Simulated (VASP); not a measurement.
These are PBE GGA, VASP's PBE PAW potentials (set 64) (plane waves; VASP 6.6.1) values and carry that method's errors.

A VASP calculation is set up with these files.

KPOINTS:
```
Automatic mesh
0
Gamma
8 8 8
```

### POSCAR
```
FeGe
1
    4.6580414955     0.0000000000     0.0000000000
    0.0000000000     4.6580414955     0.0000000000
    0.0000000000     0.0000000000     4.6580414955
Fe Ge
4 4
Direct
  0.1351722451   0.1351722451   0.1351722451
  0.3648277549   0.8648277549   0.6351722451
  0.6351722451   0.3648277549   0.8648277549
  0.8648277549   0.6351722451   0.3648277549
  0.8417835985   0.8417835985   0.8417835985
  0.6582164015   0.1582164015   0.3417835985
  0.3417835985   0.6582164015   0.1582164015
  0.1582164015   0.3417835985   0.6582164015
```

INCAR:
```
# general
SYSTEM  = FeGe
PREC    = Accurate
ENCUT   = 400   # plane-wave cut-off (eV)
LREAL   = .False.
LASPH   = .True.

# electronic loop
EDIFF   = 1E-6
NELM    = 100   # most electronic steps
ALGO    = Normal   # blocked Davidson
LMAXMIX = 4   # l cut-off of mixed one-centre charges

# smearing
ISMEAR  = 0   # Gaussian
SIGMA   = 0.05   # width (eV)

# functional
GGA     = PE   # PBE

# spin
ISPIN   = 2   # spin-polarised

# ions
ISIF    = 2   # forces and stress, cell fixed

# output
LWAVE   = .False.
LCHARG  = .False.
LORBIT  = 11
```

POTCAR, in this order: Fe Ge_d (PBE.64 set). Program: vasp_std. The INCAR's MAGMOM line is left out here: it sets an antiferromagnetic order by hand, with Fe atoms 1 and 4 at +1.1 μB, 2 and 3 at -1.1 μB, and Ge at zero.

What VASP printed:

**OSZICAR**
```
       N       E                     dE             d eps       ncg     rms          rms(c)
DAV:   1     0.901477590488E+03    0.90148E+03   -0.31709E+04 29184   0.393E+03
DAV:   2     0.137940840130E+03   -0.76354E+03   -0.74557E+03 26000   0.908E+02
DAV:   3    -0.415859276320E+02   -0.17953E+03   -0.17167E+03 26264   0.271E+02
DAV:   4    -0.569307586678E+02   -0.15345E+02   -0.15087E+02 33140   0.876E+01
DAV:   5    -0.573490419220E+02   -0.41828E+00   -0.41681E+00 31784   0.175E+01    0.247E+01
DAV:   6    -0.622398675734E+02   -0.48908E+01   -0.13436E+02 33592   0.841E+01    0.295E+01
DAV:   7    -0.516352340370E+02    0.10605E+02   -0.65828E+01 32092   0.629E+01    0.565E+00
DAV:   8    -0.516937441242E+02   -0.58510E-01   -0.36778E+00 28832   0.941E+00    0.281E+00
DAV:   9    -0.516253261415E+02    0.68418E-01   -0.37430E-01 34944   0.506E+00    0.118E+00
DAV:  10    -0.516227476614E+02    0.25785E-02   -0.24346E-02 33632   0.128E+00    0.467E-01
DAV:  11    -0.516223946809E+02    0.35298E-03   -0.93960E-03 41900   0.699E-01    0.246E-01
DAV:  12    -0.516232001034E+02   -0.80542E-03   -0.28454E-03 35648   0.451E-01    0.185E-01
DAV:  13    -0.516245542491E+02   -0.13541E-02   -0.10191E-02 38444   0.728E-01    0.226E-01
DAV:  14    -0.516253489065E+02   -0.79466E-03   -0.73989E-03 35908   0.591E-01    0.167E-01
DAV:  15    -0.516258481485E+02   -0.49924E-03   -0.11362E-02 36276   0.805E-01    0.890E-02
DAV:  16    -0.516259711578E+02   -0.12301E-03   -0.16913E-03 34088   0.276E-01    0.274E-02
DAV:  17    -0.516260004083E+02   -0.29251E-04   -0.15361E-04 22848   0.905E-02    0.121E-02
DAV:  18    -0.516260043822E+02   -0.39739E-05   -0.16709E-05 30340   0.212E-02    0.962E-03
DAV:  19    -0.516260067552E+02   -0.23730E-05   -0.79101E-05 32876   0.633E-02    0.364E-03
DAV:  20    -0.516260070454E+02   -0.29022E-06   -0.79330E-06 23792   0.266E-02
   1 F= -.51626007E+02 E0= -.51624258E+02  d E =-.349732E-02  mag=     0.0000
```

File OUTCAR:
```
------------------------ aborting loop because EDIFF is reached ----------------------------------------
  FORCE on cell =-STRESS in cart. coord.  units (eV):
  Direction    XX          YY          ZZ          XY          YZ          ZX
  --------------------------------------------------------------------------------------
  Total       -0.7422404     -1.2040646     -0.5250035      0.0000000      0.0000000      0.0000000
  in kB      -11.7664403    -19.0875549     -8.3226702      0.0000000      0.0000000      0.0000000
  external PRESSURE =     -13.0588885 kB  Pullay stress =       0.0000000 kB
  volume of cell :      101.07
      direct lattice vectors                 reciprocal lattice vectors
     4.658041496  0.000000000  0.000000000     0.214682501  0.000000000  0.000000000
     0.000000000  4.658041496  0.000000000     0.000000000  0.214682501  0.000000000
     0.000000000  0.000000000  4.658041496     0.000000000  0.000000000  0.214682501
 POSITION                                       TOTAL-FORCE (eV/Angst)
 -----------------------------------------------------------------------------------
      0.62964      0.62964      0.62964        -0.161891     -0.069256      0.021019
      1.69938      4.02840      2.95866         0.161891      0.069256      0.021019
      2.95866      1.69938      4.02840        -0.161891      0.069256     -0.021019
      4.02840      2.95866      1.69938         0.161891     -0.069256     -0.021019
      3.92106      3.92106      3.92106        -0.159331     -0.183350     -0.193064
      3.06600      0.73698      1.59204         0.159331      0.183350     -0.193064
      1.59204      3.06600      0.73698        -0.159331      0.183350      0.193064
      0.73698      1.59204      3.06600         0.159331     -0.183350      0.193064
 -----------------------------------------------------------------------------------
    total drift:                               -0.000005      0.000003     -0.000000
  FREE ENERGIE OF THE ION-ELECTRON SYSTEM (eV)
  ---------------------------------------------------
  free  energy   TOTEN  =       -51.6260070454 eV

  energy  without entropy=      -51.6225097205  energy(sigma->0) =      -51.62425838

 total charge

# of ion       s       p       d       tot
------------------------------------------
    1        0.380   0.505   6.476   7.361
    2        0.380   0.505   6.476   7.361
    3        0.380   0.505   6.476   7.361
    4        0.380   0.505   6.476   7.361
    5        1.115   1.245  10.124  12.483
    6        1.115   1.245  10.124  12.483
    7        1.115   1.245  10.124  12.483
    8        1.115   1.245  10.124  12.483
--------------------------------------------------
tot          5.979   6.999  66.398  79.376

 magnetization (x)

# of ion       s       p       d       tot
------------------------------------------
    1        0.006   0.008   0.731   0.746
    2       -0.006  -0.008  -0.731  -0.746
    3       -0.006  -0.008  -0.731  -0.746
    4        0.006   0.008   0.731   0.746
    5       -0.002   0.007  -0.001   0.004
    6        0.002  -0.007   0.001  -0.004
    7        0.002  -0.007   0.001  -0.004
    8       -0.002   0.007  -0.001   0.004
--------------------------------------------------
tot          0.000   0.000   0.000   0.000
```
(Selected blocks of OUTCAR.)

This antiferromagnetic order is a trial state, not shown to be the ground state: real P2_13 FeGe is a long-period helimagnet, locally close to ferromagnetic.

The structure comes from a computed database's FeGe entry (P2_13); how it stands against other phases isn't given here. It was relaxed first with cubic symmetry, which this magnetic order breaks, so forces and an uneven stress remain.
